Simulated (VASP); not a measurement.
Computed with PBEsol GGA, VASP's PBE PAW potentials (set 64) (plane waves; VASP).

VASP input:

**INCAR**
```
! general
SYSTEM =NaNbO3
PREC   =Accurate
ENCUT  =520
LREAL  =F
LASPH  =T
ICHARG =11

! electronic loop
EDIFF  =1E-7
NELM   =100
ALGO   =Normal
LMAXMIX=4

! smearing
ISMEAR =0
SIGMA  =0.05

! functional
GGA    =PS

! output
LWAVE  =F
LCHARG =F
LORBIT =11
```

File KPOINTS:
```
k-points along high-symmetry lines
15
Line-mode
Reciprocal
  0.000000   0.000000   0.000000 ! GAMMA
  0.000000   0.500000   0.000000 ! X

  0.000000   0.500000   0.000000 ! X
  0.500000   0.500000   0.000000 ! M

  0.500000   0.500000   0.000000 ! M
  0.000000   0.000000   0.000000 ! GAMMA

  0.000000   0.000000   0.000000 ! GAMMA
  0.500000   0.500000   0.500000 ! R

  0.500000   0.500000   0.500000 ! R
  0.000000   0.500000   0.000000 ! X

  0.500000   0.500000   0.500000 ! R
  0.500000   0.500000   0.000000 ! M
```

File POSCAR:
```
NaNbO3
1
    3.9437033259     0.0000000000     0.0000000000
    0.0000000000     3.9437033259     0.0000000000
    0.0000000000     0.0000000000     3.9437033259
Na Nb O
1 1 3
Direct
  0.0000000000   0.0000000000   0.0000000000
  0.5000000000   0.5000000000   0.5000000000
  0.5000000000   0.5000000000   0.0000000000
  0.0000000000   0.5000000000   0.5000000000
  0.5000000000   0.0000000000   0.5000000000
```

POTCAR, in this order: Na_pv Nb_sv O (PBE.64 set). Program: vasp_std. Read from the step before: CHGCAR.

What VASP printed:

OUTCAR:
```
 ion  position               nearest neighbor table
   1  0.000  0.000  0.000-
   2  0.500  0.500  0.500-   3 1.97   4 1.97   5 1.97   3 1.97   5 1.97   4 1.97
   3  0.500  0.500  0.000-   2 1.97   2 1.97
   4  0.000  0.500  0.500-   2 1.97   2 1.97
   5  0.500  0.000  0.500-   2 1.97   2 1.97
  LATTYP: Found a simple cubic cell.
 ALAT       =     3.9437033259
 Subroutine PRICEL returns:
 Original cell was already a primitive cell.
 Subroutine GETGRP returns: Found 48 space group operations
The static configuration has the point symmetry O_h .
The dynamic configuration has the point symmetry O_h .
 Subroutine INISYM returns: Found 48 space group operations
   k-points           NKPTS =     90   k-points in BZ     NKDIM =     90   number of bands    NBANDS=     23
   number of dos      NEDOS =    301   number of ions     NIONS =      5
   total plane-waves  NPLWV =  27000
   dimension x,y,z NGX =    30 NGY =   30 NGZ =   30
   dimension x,y,z NGXF=    60 NGYF=   60 NGZF=   60
   ions per type =               1   1   3
   PREC   = accura    normal or accurate (medium, high low for compatibility)
   ISTART =      0    job   : 0-new  1-cont  2-samecut
   ICHARG =     11    charge: 1-file 2-atom 10-const
   ISPIN  =      1    spin polarized calculation?
   LNONCOLLINEAR =      F non collinear calculations
...
```

OSZICAR:
```
       N       E                     dE             d eps       ncg     rms          rms(c)
DAV:   1     0.465684358562E+03    0.46568E+03   -0.21033E+04  4212   0.188E+03
DAV:   2     0.123016456701E+02   -0.45338E+03   -0.44277E+03  4633   0.613E+02
DAV:   3    -0.370626568435E+02   -0.49364E+02   -0.47783E+02  6998   0.173E+02
DAV:   4    -0.394824597253E+02   -0.24198E+01   -0.24108E+01  6014   0.337E+01
DAV:   5    -0.395698822728E+02   -0.87423E-01   -0.87359E-01  6803   0.504E+00
DAV:   6    -0.395715738400E+02   -0.16916E-02   -0.16915E-02  5701   0.646E-01
DAV:   7    -0.395716194651E+02   -0.45625E-04   -0.45625E-04  6216   0.916E-02
DAV:   8    -0.395716211757E+02   -0.17106E-05   -0.17106E-05  6266   0.147E-02
DAV:   9    -0.395716212412E+02   -0.65540E-07   -0.65536E-07  5106   0.276E-03
   1 F= -.39571621E+02 E0= -.39571621E+02  d E =-.409899E-31
```

File OUTCAR:
```
 val. band max:        3.4057887649   @ k =   0.5000   0.5000   0.5000

 cond. band min:       5.0263008961   @ k =   0.0000   0.0000   0.0000



 k-point     1 :       0.0000    0.0000    0.0000
  band No.  band energies     occupation
      1     -51.2731      2.00000
      2     -27.4208      2.00000
      3     -27.4208      2.00000
      4     -27.4208      2.00000
      5     -18.3251      2.00000
      6     -18.3251      2.00000
      7     -18.3251      2.00000
      8     -13.9539      2.00000
      9     -13.4172      2.00000
     10     -13.4172      2.00000
     11       0.8539      2.00000
     12       0.8539      2.00000
     13       0.8539      2.00000
     14       2.2755      2.00000
     15       2.2755      2.00000
     16       2.2755      2.00000
     17       2.6398      2.00000
     18       2.6398      2.00000
     19       2.6398      2.00000
     20       5.0263      0.00000
     21       5.0263      0.00000
     22       5.0263      0.00000
     23       8.1812      0.00000

 k-point     2 :       0.0000    0.0357    0.0000
  band No.  band energies     occupation
      1     -51.2730      2.00000
      2     -27.4230      2.00000
      3     -27.4207      2.00000
      4     -27.4207      2.00000
      5     -18.3254      2.00000
      6     -18.3251      2.00000
      7     -18.3251      2.00000
      8     -13.9475      2.00000
      9     -13.4172      2.00000
     10     -13.4090      2.00000
     11       0.8315      2.00000
     12       0.8518      2.00000
     13       0.8518      2.00000
     14       2.2540      2.00000
     15       2.2540      2.00000
     16       2.2706      2.00000
     17       2.5838      2.00000
     18       2.6305      2.00000
     19       2.6305      2.00000
     20       5.0273      0.00000
     21       5.0735      0.00000
     22       5.0735      0.00000
     23       8.2065      0.00000

 k-point     3 :       0.0000    0.0714    0.0000
  band No.  band energies     occupation
...
```

The density is held fixed in this step, so its total energy and stress have no physical meaning.

The structure comes from a computed database's NaNbO3 entry (Pm-3m); how it stands against other phases isn't given here. It was relaxed first.
